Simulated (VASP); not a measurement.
VASP runs on Ti$_{2}$O (space group P-3m1) share one base input (PBEsol GGA, plane waves, VASP's PBE PAW potentials (set 64)) and change the settings named in each case.

### INCAR
```
! general
SYSTEM =Ti2O
PREC   =Accurate
ENCUT  =700
LREAL  =F
LASPH  =T

! electronic loop
EDIFF  =1E-7
NELM   =100
ALGO   =Normal
LMAXMIX=4

! smearing
ISMEAR =1
SIGMA  =0.1

! functional
GGA    =PS

! ions
ISIF   =2

! output
LWAVE  =F
LCHARG =F
```

### POSCAR
```
Ti2O
2.954080
  1.0000000000   0.0000000000   0.0000000000
 -0.5000000000   0.8660252938   0.0000000000
  0.0000000000   0.0000000000   1.6324337865
Ti O
2 1
Cartesian
 -0.0000005000   0.5773504846   1.1917582858
  0.5000005000   0.2886748093   0.4406755007
  0.0000000000   0.0000000000   0.0000000000
```

### KPOINTS
```
Automatic mesh
0
Gamma
10 10 5
0 0 0
```

POTCAR, in this order: Ti_sv O (PBE.64 set). Program: vasp_std.

```json
[
 {"change": "base run", "P (GPa)": "-4.56", "electronic steps": "15"},
 {"change": "NBANDS = 16, NEDOS = 601", "P (GPa)": "-4.56", "electronic steps": "15"},
 {"change": "NBANDS = 17, NEDOS = 601", "P (GPa)": "-4.56", "electronic steps": "15"},
 {"change": "NBANDS = 19, NEDOS = 601", "P (GPa)": "-4.56", "electronic steps": "15"},
 {"change": "NBANDS = 23, NEDOS = 601", "P (GPa)": "-4.57", "electronic steps": "15"},
 {"change": "NBANDS = 31, NEDOS = 601", "P (GPa)": "-4.56", "electronic steps": "14"},
 {"change": "NBANDS = 47, NEDOS = 601", "P (GPa)": "-4.53", "electronic steps": "14"},
 {"change": "NBANDS = 79, NEDOS = 601", "P (GPa)": "-4.56", "electronic steps": "15"},
 {"change": "NBANDS = 143, NEDOS = 601", "P (GPa)": "-4.56", "electronic steps": "14"}
]
```

The structure comes from a computed database's Ti2O entry (P-3m1); how it stands against other phases isn't given here. The cell was not relaxed at this level. The pressure shows no trend with NBANDS: its changes of a few hundredths of a GPa are numerical scatter. NBANDS is the number asked for, which VASP can raise to suit the parallel layout, so the lowest values don't show that so few bands suffice for a metal.
